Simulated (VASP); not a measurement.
A run of VASP 6.6.1:

INCAR

```
PREC = Normal
ENCUT = 520
EDIFF = 1E-5
ISMEAR = 0
SIGMA = 0.05
LREAL = Auto
LASPH = T
NELM = 80
ALGO = Fast
ISIF = 2
LWAVE = F
LCHARG = F
GGA = PE
```

File KPOINTS:

```
regular mesh
0
Gamma
  4 4 4
```

File POSCAR:

```
MgSnO2
1.0
    3.9006110000     -3.7823000000      0.0000000000
    3.9006110000      3.7823000000      0.0000000000
   -3.3594880000      0.0000000000      4.4338140000
Mg Sn O
2 2 4
Direct
    0.5447560000      0.4552440000      0.2500000000
    0.4552440000      0.5447560000      0.7500000000
    0.8654460000      0.1345540000      0.7500000000
    0.1345540000      0.8654460000      0.2500000000
    0.2205120000      0.5287410000      0.9318340000
    0.4712590000      0.7794880000      0.5681660000
    0.5287410000      0.2205120000      0.4318340000
    0.7794880000      0.4712590000      0.0681660000
```

Potentials or basis: VASP PAW PBE potentials, release 64 (Mg, Sn_d, O).

Run with:

```console
$ cat potpaw_PBE.64/Mg/POTCAR potpaw_PBE.64/Sn_d/POTCAR potpaw_PBE.64/O/POTCAR > POTCAR
$ mpirun -np 1 vasp_std > vasp.out
```

Hardware: 1 thread of Intel(R) Xeon(R) Platinum 8488C (Sapphire Rapids), on a shared host.

Task: Estimate the wall time of this run.

Result: It took 46 s on 1 thread of Intel(R) Xeon(R) Platinum 8488C (Sapphire Rapids), on a shared host, peak memory 0.2 GiB. Counts: scf iterations 15, k points 24.
